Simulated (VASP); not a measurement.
# LiRu8 (Li/Ru(0001)) in VASP: single point with PBE

Aim: the single point of LiRu8 (Li/Ru(0001)) with PBE.

All numbers are computed with VASP 6.6.1; they aren't measurements. Logs are shortened: lines on timing, memory, paths and dates and some standing lists are left out, and cuts for length are marked.

## (1) The cell of the first run

The cell holds a slab with vacuum, 18 atoms: a = 5.400 Å, b = 5.400 Å, c = 26.795 Å, α = 90.00°, β = 90.00°, γ = 60.00°.

## (2) Single point, PBE

File INCAR:

```
PREC = Accurate
ENCUT = 520
EDIFF = 1E-7
ISMEAR = -1
SIGMA = 0.1
LREAL = Auto
LASPH = True
NELM = 80
ALGO = Normal
ISIF = 2
LWAVE = False
LCHARG = False
LDIPOL = True
IDIPOL = 3
DIPOL = 0.5 0.5 0.477
GGA = PE
NBANDS = 130
KPAR = 4
```

File KPOINTS:

```
regular mesh
0
Gamma
  7 7 1
```

File POSCAR:

```
LiRu8
1.0
    5.4000000000      0.0000000000      0.0000000000
    2.7000000000      4.6765371804      0.0000000000
    0.0000000000      0.0000000000     26.7952827440
Ru Li
16 2
Direct
    0.3333333334      0.3333333333      0.3358800161
    0.0000000000      0.0000000000      0.4156851080
    0.3336913451      0.3326173099      0.4962663178
    0.0031074290     -0.0062148580      0.5749604133
    0.3333333334      0.8333333333      0.3358800161
    0.0000000000      0.5000000000      0.4156851080
    0.3327228997      0.8345542006      0.4958218890
   -0.0019163510      0.5038327021      0.5736823038
    0.8333333334      0.3333333333      0.3358800161
    0.5000000000      0.0000000000      0.4156851080
    0.8336913451      0.3326173099      0.4962663178
    0.5031074290     -0.0062148580      0.5749604133
    0.8333333334      0.8333333333      0.3358800161
    0.5000000000      0.5000000000      0.4156851080
    0.8327228997      0.8345542006      0.4958218890
    0.4980836490      0.5038327021      0.5736823038
    0.3094079026      0.3811841948      0.6535221874
    0.8094079026      0.3811841948      0.6535221874
```

Potentials or basis: VASP PAW PBE potentials, release 64 (Ru_pv, Li_sv).

Run with:

```
> cat potpaw_PBE.64/Ru_pv/POTCAR potpaw_PBE.64/Li_sv/POTCAR > POTCAR
> mpirun -np 4 vasp_std > vasp.out
```

OUTCAR:

```text
PREC = Accurate
   ENCUT = 520
   EDIFF = 1E-7
   ISMEAR = -1
   LREAL = Auto
   LASPH = True
   NELM = 80
   ISIF = 2
   GGA = PE

 ion  position               nearest neighbor table
   1  0.333  0.333  0.336-  10 2.65  14 2.65   6 2.65   5 2.70   5 2.70  13 2.70  13 2.70   9 2.70
                             9 2.70
   2  0.000  0.000  0.416-   9 2.65  13 2.65   5 2.65  15 2.65   7 2.65  11 2.66   6 2.70   6 2.70
                            14 2.70  14 2.70  10 2.70  10 2.70
   3  0.334  0.333  0.496-   8 2.60  16 2.60  12 2.64  10 2.66  14 2.66   6 2.66  15 2.69   7 2.69
                            11 2.70  11 2.70   7 2.71  15 2.71
   4  0.003  0.994  0.575-   7 2.62  15 2.62  11 2.64   8 2.66  16 2.66  12 2.70  12 2.70  16 2.74
                             8 2.74  18 2.78
   5  0.333  0.833  0.336-  14 2.65  10 2.65   2 2.65   1 2.70   1 2.70   9 2.70   9 2.70  13 2.70
                            13 2.70
   6  0.000  0.500  0.416-  13 2.65   9 2.65   1 2.65  15 2.66  11 2.66   3 2.66   2 2.70   2 2.70
                            10 2.70  10 2.70  14 2.70  14 2.70
   7  0.333  0.835  0.496-  16 2.60  12 2.62   4 2.62  10 2.65   2 2.65  14 2.66  11 2.69   3 2.69
                            15 2.70  15 2.70   3 2.71  11 2.71
   8  0.998  0.504  0.574-  17 2.59  18 2.59  15 2.60  11 2.60   3 2.60   4 2.66  12 2.66  16 2.70
                            16 2.70  12 2.74   4 2.74
   9  0.833  0.333  0.336-   2 2.65   6 2.65  14 2.65  13 2.70   5 2.70  13 2.70   5 2.70   1 2.70
                             1 2.70
  10  0.500  0.000  0.416-   1 2.65   5 2.65  13 2.65   7 2.65  15 2.65   3 2.66  14 2.70   6 2.70
                            14 2.70   6 2.70   2 2.70   2 2.70
  11  0.834  0.333  0.496-   8 2.60  16 2.60   4 2.64   2 2.66   6 2.66  14 2.66   7 2.69  15 2.69
                             3 2.70   3 2.70  15 2.71   7 2.71
  12  0.503  0.994  0.575-   7 2.62  15 2.62   3 2.64  16 2.66   8 2.66   4 2.70   4 2.70   8 2.74
                            16 2.74  17 2.78
  13  0.833  0.833  0.336-   6 2.65   2 2.65  10 2.65   9 2.70   1 2.70   9 2.70   1 2.70   5 2.70
                             5 2.70
  14  0.500  0.500  0.416-   5 2.65   1 2.65   9 2.65   7 2.66   3 2.66  11 2.66  10 2.70   2 2.70
                            10 2.70   2 2.70   6 2.70   6 2.70
  15  0.833  0.835  0.496-   8 2.60   4 2.62  12 2.62   2 2.65  10 2.65   6 2.66   3 2.69  11 2.69
                             7 2.70   7 2.70  11 2.71   3 2.71
  16  0.498  0.504  0.574-  18 2.59  17 2.59   7 2.60   3 2.60  11 2.60  12 2.66   4 2.66   8 2.70
                             8 2.70   4 2.74  12 2.74
  17  0.309  0.381  0.654-   8 2.59  16 2.59  12 2.78
  18  0.809  0.381  0.654-  16 2.59   8 2.59   4 2.78

  LATTYP: Found a hexagonal cell.
 ALAT       =     5.4000000000
 C/A-ratio  =     4.9620893971

  Lattice vectors:

 A1 = (  -2.7000000000,  -4.6765371804,   0.0000000000)
 A2 = (   5.4000000000,   0.0000000000,   0.0000000000)
 A3 = (   0.0000000000,   0.0000000000,  26.7952827440)

Analysis of symmetry for initial positions (statically):
=====================================================================
 Subroutine PRICEL returns following result:

  LATTYP: Found a simple orthorhombic cell.
 ALAT       =     2.7000000000
 B/A-ratio  =     1.7320508076
 C/A-ratio  =     9.9241787941

  Lattice vectors:

 A1 = (   2.7000000000,   0.0000000000,   0.0000000000)
 A2 = (   0.0000000000,   4.6765371804,   0.0000000000)
 A3 = (   0.0000000000,   0.0000000000,  26.7952827440)

   2 primitive cells build up your supercell.

 Routine SETGRP: Setting up the symmetry group for a
 hexagonal supercell.

 Subroutine GETGRP returns: Found  2 space group operations
 (whereof  2 operations were pure point group operations)
 out of a pool of 24 trial point group operations.

The static configuration has the point symmetry C_1h.

Analysis of symmetry for dynamics (positions and initial velocities):
=====================================================================
 Subroutine PRICEL returns following result:

  LATTYP: Found a simple orthorhombic cell.
 ALAT       =     2.7000000000
 B/A-ratio  =     1.7320508076
 C/A-ratio  =     9.9241787941

  Lattice vectors:

 A1 = (   2.7000000000,   0.0000000000,   0.0000000000)
 A2 = (   0.0000000000,   4.6765371804,   0.0000000000)
 A3 = (   0.0000000000,   0.0000000000,  26.7952827440)

   2 primitive cells build up your supercell.

[... 59 lines left out ...]

  Cartesian coordinates                     Fractional coordinates (reciprocal lattice)
     0.026455026 -0.015273817  0.000000000     0.142857143  0.000000000  0.000000000
     0.000000000  0.030547633  0.000000000     0.000000000  0.142857143  0.000000000
     0.000000000  0.000000000  0.037320002     0.000000000  0.000000000  1.000000000

  Length of vectors
     0.030547633  0.030547633  0.037320002

  Shift w.r.t. Gamma in fractional coordinates (k-lattice)
     0.000000000  0.000000000  0.000000000

 Subroutine IBZKPT returns following result:
 ===========================================

 Found     16 irreducible k-points:

 Following reciprocal coordinates:
            Coordinates               Weight
  0.000000  0.000000  0.000000      1.000000
  0.142857  0.000000  0.000000      4.000000
  0.000000  0.142857  0.000000      2.000000
  0.285714  0.000000  0.000000      4.000000
  0.000000  0.285714  0.000000      2.000000
  0.428571  0.000000  0.000000      4.000000
[... 8 lines left out ...]
 -0.428571  0.285714  0.000000      2.000000
  0.285714 -0.428571  0.000000      4.000000
   k-points           NKPTS =     16   k-points in BZ     NKDIM =     16   number of bands    NBANDS=    130
   number of dos      NEDOS =    301   number of ions     NIONS =     18
   total plane-waves  NPLWV = 320000
   dimension x,y,z NGX =    40 NGY =   40 NGZ =  200
   dimension x,y,z NGXF=    80 NGYF=   80 NGZF=  400
   ions per type =              16   2
   NGX,Y,Z   is equivalent  to a cutoff of  12.31, 12.31, 12.41 a.u.
   NGXF,Y,Z  is equivalent  to a cutoff of  24.63, 24.63, 24.82 a.u.
 SYSTEM =  unknown system
   PREC   = accura    normal or accurate (medium, high low for compatibility)
   ISTART =      0    job   : 0-new  1-cont  2-samecut
   ICHARG =      2    charge: 1-file 2-atom 10-const
   ISPIN  =      1    spin polarized calculation?
   LNONCOLLINEAR =      F non collinear calculations
   LSORBIT =      F    spin-orbit coupling
   LASPH  =      T    aspherical Exc in radial PAW
   ENCUT  =  520.0 eV  38.22 Ry    6.18 a.u.  10.04 10.04 49.82*2*pi/ulx,y,z
   NELM   =     80;   NELMIN=  2; NELMDL= -5     # of ELM steps
   EDIFF  = 0.1E-06   stopping-criterion for ELM
   LREAL  =      T    real-space projection
   EDIFFG = 0.1E-05   stopping-criterion for IOM
   NSW    =      0    number of steps for IOM
   IBRION =     -1    ionic relax: 0-MD 1-quasi-New 2-CG
   NFREE  =      0    steps in history (QN), initial steepest desc. (CG)
   ISIF   =      2    stress and relaxation
   ISYM   =      2    0-nonsym 1-usesym 2-fastsym
   POTIM  = 0.5000    time-step for ionic-motion
   TEBEG  =    0.0;   TEEND  =   0.0 temperature during run
   PSTRESS=    0.0 pullay stress
   NELECT =     230.0000    total number of electrons
   NUPDOWN=      -1.0000    fix difference up-down
   EMIN   =  10.00;   EMAX   =-10.00  energy-range for DOS
   EFERMI =   0.00;   METHOD = LEGACY
   ISMEAR =    -1;   SIGMA  =   0.10  broadening in eV -4-tet -1-fermi 0-gaus
   EFERMI_NEDOS =   21; number of points for ismear=-14 and -15
   IALGO  =     38    algorithm
   IMIX   =      4    mixing-type and parameters
     AMIX     =   0.40;   BMIX     =  1.00
     AMIX_MAG =   1.60;   BMIX_MAG =  1.00
  volume/ion in A,a.u.               =      37.59       253.69
  Fermi-wavevector in a.u.,A,eV,Ry     =   1.142506  2.159024 17.759966  1.305321
  Thomas-Fermi vector in A             =   2.279204
   LORBIT       =      0    0 simple, 1 ext, 2 COOP (PROOUT), +10 PAW based schemes
   GGA     = PE    functional components
   LHFCALC =     F    Hartree Fock is set to
   AEXX    =    0.0000 exact exchange contribution
   IVDW    =     0    specifies the selected vdW correction
   LEPSILON=     F    determine dielectric tensor
   LRPA    =     F    only Hartree local field effects (RPA)
 non-spin polarized calculation
  energy-cutoff  :      520.00
  volume of cell :      676.67
 maximum number of plane-waves:     18258
   NGX = 21   NGY = 21   NGZ = 99

 dipolmoment           0.000000      0.000000      1.002565 electrons x Angstroem

 number of electron     229.9999996 magnetization

 dipolmoment           0.000000      0.000000     -0.382947 electrons x Angstroem

 Free energy of the ion-electron system (eV)
  ---------------------------------------------------
  ext. energy  EPLUGINS =         0.00000000
  ---------------------------------------------------
  free energy    TOTEN  =      -144.68098636 eV

  energy without entropy =     -144.03992865  energy(sigma->0) =     -144.36045751

 E-fermi :   1.8473     XC(G=0):  -5.7031

 val. band max:        1.8429262600   @ k =   0.0000   0.2857   0.0000
 cond. band min:       1.8551973927   @ k =   0.4286   0.0000   0.0000
 fundamental gap:      0.0122711327
 Fermi energy:         1.8472832042

 k-point     1 :       0.0000    0.0000    0.0000
  band No.  band energies     occupation
      1     -44.8689      2.00000
      2     -44.8448      2.00000
      3     -41.7526      2.00000
      4     -41.7492      2.00000
      5     -41.7490      2.00000
      6     -41.7196      2.00000
[... 2069 lines left out ...]
    126       2.7627      0.00021
    127       2.7652      0.00021
 [bands above 127 left out]

------------------------ aborting loop because EDIFF is reached ----------------------------------------

 vacuum level on the upper side and lower side of the slab       (xc-potential included)        -1.433         1.294

  FORCE on cell =-STRESS in cart. coord.  units (eV):
  Direction    XX          YY          ZZ          XY          YZ          ZX
  --------------------------------------------------------------------------------------
  -------------------------------------------------------------------------------------
  Total       -1.1793085     -4.5607675     -4.0110104      0.0000000     -0.0394257      0.0000000
  in kB       -2.7922963    -10.7987135     -9.4970313      0.0000000     -0.0933497      0.0000000
  external PRESSURE =      -7.6960137 kB  Pullay stress =       0.0000000 kB

 VOLUME and BASIS-vectors are now :
 -----------------------------------------------------------------------------
  energy-cutoff  :      520.00
  volume of cell :      676.67
      direct lattice vectors                 reciprocal lattice vectors
     5.400000000  0.000000000  0.000000000     0.185185185 -0.106916717  0.000000000
     2.700000000  4.676537180  0.000000000     0.000000000  0.213833433  0.000000000
     0.000000000  0.000000000 26.795282744     0.000000000  0.000000000  0.037320002

 POSITION                                       TOTAL-FORCE (eV/Angst)
 -----------------------------------------------------------------------------------
      2.70000      1.55885      9.00000        -0.000000     -0.015567      0.492958
      0.00000      0.00000     11.13840         0.000000      0.021844     -0.452877
      2.70000      1.55550     13.29760         0.000000      0.003229     -0.003065
      2.70000      4.64747     15.40623        -0.000000      0.003705      0.011120
      4.05000      3.89711      9.00000         0.000000      0.022873      0.420744
      1.35000      2.33827     11.13840         0.000000     -0.027780     -0.465681
[... 10 lines left out ...]
      2.70000      1.78262     17.51131         0.000000     -0.000889     -0.001925
      5.40000      1.78262     17.51131         0.000000     -0.000889     -0.001925
 -----------------------------------------------------------------------------------
    total drift:                                0.000000     -0.003026     -0.012494

  FREE ENERGIE OF THE ION-ELECTRON SYSTEM (eV)
  ---------------------------------------------------
  free  energy   TOTEN  =      -144.6809863647 eV

  energy  without entropy=     -144.0399286535  energy(sigma->0) =     -144.36045751

 vacuum level on the upper side and lower side of the slab         4.071         6.849
```

It took 36 min on 4 MPI ranks of Intel Xeon Platinum 8259CL at 2.50GHz (Skylake/Cascade Lake), shared host; peak memory 1.2 GiB.

Results:

| Quantity | Value |
| --- | --- |
| Free energy | -144.6810 eV |
| Largest force | 0.493 eV/Å |
| Band gap on the k mesh | zero (band 115 reaches 2.73 eV, above the bottom of band 116 at 1.51 eV) |

Forces in eV/Å, atoms in the order of the input:
```
Ru   0.000 -0.016  0.493
Ru   0.000  0.022 -0.453
Ru   0.000  0.003 -0.003
Ru   0.000  0.004  0.011
Ru   0.000  0.023  0.421
Ru   0.000 -0.028 -0.466
Ru   0.000  0.000 -0.006
Ru   0.000 -0.008  0.005
Ru   0.000 -0.016  0.493
Ru   0.000  0.022 -0.453
Ru   0.000  0.003 -0.003
Ru   0.000  0.004  0.011
Ru   0.000  0.023  0.421
Ru   0.000 -0.028 -0.466
Ru   0.000  0.000 -0.006
Ru   0.000 -0.008  0.005
Li   0.000 -0.001 -0.002
Li   0.000 -0.001 -0.002
```

Caveat: the cutoff is under 1.25 times the usual one of these potentials, so pressure, stress and relaxed cells hold a basis-set (Pulay) error.
